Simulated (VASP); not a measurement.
Calculation: LDA (Ceperley-Alder, Perdew-Zunger), VASP's LDA PAW potentials (set 64) (plane waves; VASP 6.6.1).

VASP input:

File KPOINTS:
```
Automatic mesh
0
Gamma
12 12 9
0 0 0
```

POSCAR:
```
HfB2
1
    1.5210760628    -2.6345812713     0.0000000000
    1.5210760628     2.6345812713     0.0000000000
    0.0000000000    -0.0000000000     3.3490106572
Hf B
1 2
Direct
  0.0000000000   0.0000000000   1.0000000000
  0.3333330000   0.6666670000   0.5000000000
  0.6666670000   0.3333330000   0.5000000000
```

INCAR:
```
! general
SYSTEM  = HfB2
PREC    = Accurate
ENCUT   = 620
LREAL   = F
LASPH   = T

! electronic loop
EDIFF   = 1E-6
NELM    = 100
ALGO    = Normal
LMAXMIX = 6

! smearing
ISMEAR  = 1
SIGMA   = 0.1

! ions
IBRION  = 2
NSW     = 40
ISIF    = 3
EDIFFG  = -0.02
PSTRESS = 200

! output
LWAVE   = F
LCHARG  = F
```

POTCAR, in this order: Hf_pv B (LDA.64 set). Program: vasp_std.

The resulting files:

File OSZICAR:
```
       N       E                     dE             d eps       ncg     rms          rms(c)
DAV:   1     0.355829620030E+02    0.35583E+02   -0.95006E+03  2280   0.148E+03
DAV:   2    -0.295068408695E+02   -0.65090E+02   -0.61335E+02  2824   0.274E+02
DAV:   3    -0.314665014359E+02   -0.19597E+01   -0.19315E+01  2988   0.359E+01
DAV:   4    -0.314802291567E+02   -0.13728E-01   -0.13712E-01  2736   0.317E+00
DAV:   5    -0.314803429939E+02   -0.11384E-03   -0.11383E-03  2936   0.243E-01    0.633E+01
DAV:   6    -0.290018892591E+02    0.24785E+01   -0.55438E+00  2688   0.163E+01    0.457E+01
DAV:   7    -0.289487665499E+02    0.53123E-01   -0.18548E+00  2836   0.972E+00    0.122E+01
DAV:   8    -0.288593477305E+02    0.89419E-01   -0.60407E-01  2636   0.568E+00    0.211E+00
DAV:   9    -0.288534368649E+02    0.59109E-02   -0.40992E-02  2640   0.164E+00    0.351E-01
DAV:  10    -0.288533398613E+02    0.97004E-04   -0.11271E-03  2784   0.305E-01    0.398E-01
DAV:  11    -0.288533370341E+02    0.28271E-05   -0.84778E-05  2764   0.747E-02    0.141E-01
DAV:  12    -0.288533349911E+02    0.20430E-05   -0.59172E-06  2764   0.213E-02    0.393E-02
DAV:  13    -0.288533349910E+02    0.11096E-09   -0.18690E-07  1564   0.429E-03
   1 F= -.25502690E+02 E0= -.25502730E+02  d E =-.255027E+02
```

### OUTCAR
```
------------------------ aborting loop because EDIFF is reached ----------------------------------------
  FORCE on cell =-STRESS in cart. coord.  units (eV):
  Direction    XX          YY          ZZ          XY          YZ          ZX
  --------------------------------------------------------------------------------------
  Total        3.3385301      3.3385307      3.3861640      0.0000000     -0.0000000     -0.0000000
  in kB      199.2768368    199.2768744    202.1201062      0.0000000     -0.0000000     -0.0000000
  external PRESSURE =       0.2246058 kB  Pullay stress =     200.0000000 kB
  volume of cell :       26.84
      direct lattice vectors                 reciprocal lattice vectors
     1.521076063 -2.634581271  0.000000000     0.328714659 -0.189783479  0.000000000
     1.521076063  2.634581271  0.000000000     0.328714659  0.189783479  0.000000000
     0.000000000  0.000000000  3.349010657     0.000000000  0.000000000  0.298595646
 POSITION                                       TOTAL-FORCE (eV/Angst)
 -----------------------------------------------------------------------------------
      0.00000      0.00000      0.00000        -0.000000     -0.000000      0.000000
      1.52108      0.87820      1.67451        -0.000000      0.000000      0.000000
      1.52108     -0.87820      1.67451         0.000000      0.000000      0.000000
 -----------------------------------------------------------------------------------
    total drift:                                0.000000      0.000000      0.000000
  FREE ENERGIE OF THE ION-ELECTRON SYSTEM (eV)
  ---------------------------------------------------
  free  energy   TOTEN  =       -28.8533349910 eV

  energy  without entropy=      -28.8534575375  energy(sigma->0) =      -28.85337584
  enthalpy is  TOTEN    =       -25.5026895768 eV   P V=        3.3506454141

 reached required accuracy - stopping structural energy minimisation
```
(Selected blocks of OUTCAR.)

File OUTCAR:
```
 val. band max:        8.6012174360   @ k =   0.1667   0.1667   0.1111

 cond. band min:       8.6813115419   @ k =   0.1667   0.1667   0.2222


 Fermi energy:         8.6376418628

 k-point     1 :       0.0000    0.0000    0.0000
  band No.  band energies     occupation
      1     -21.6749      2.00000
      2     -21.0236      2.00000
      3     -21.0236      2.00000
      4      -5.6152      2.00000
      5       5.2552      2.00000
      6       5.3473      2.00000
      7       5.3473      2.00000
      8       5.9394      2.00000
      9      12.9684      0.00000
     10      12.9685      0.00000
     11      13.7301      0.00000
     12      13.7429      0.00000

 k-point     2 :       0.0833   -0.0000    0.0000
  band No.  band energies     occupation
      1     -21.6619      2.00000
      2     -21.1028      2.00000
      3     -21.0407      2.00000
      4      -5.4478      2.00000
      5       4.9420      2.00000
      6       5.3599      2.00000
      7       5.4200      2.00000
      8       5.7585      2.00000
      9      12.4611      0.00000
     10      12.8479      0.00000
     11      12.9108      0.00000
     12      13.2007      0.00000

 k-point     3 :       0.1667   -0.0000    0.0000
  band No.  band energies     occupation
      1     -21.6261      2.00000
      2     -21.3135      2.00000
      3     -21.0872      2.00000
      4      -4.9707      2.00000
      5       3.9681      2.00000
      6       5.3264      2.00000
      7       5.3604      2.00000
      8       5.8057      2.00000
      9      11.2823      0.00000
     10      12.5397      0.00000
     11      12.5570      0.00000
     12      13.3623      0.00000

 k-point     4 :       0.2500   -0.0000    0.0000
  band No.  band energies     occupation
      1     -21.5890      2.00000
      2     -21.5769      2.00000
      3     -21.1500      2.00000
      4      -4.2445      2.00000
      5       2.7760      2.00000
      6       4.8367      2.00000
...
```

Unless said otherwise, spin-orbit coupling is left out, though it shifts the bands of the heavy elements here.

The compound is HfB2 in the AlB2 type structure. It is a metal: the "val. band max" and "cond. band min" in the log are only the levels on this k-mesh next to the Fermi energy, not the edges of a gap. It was relaxed first under an external pressure of 20 GPa.
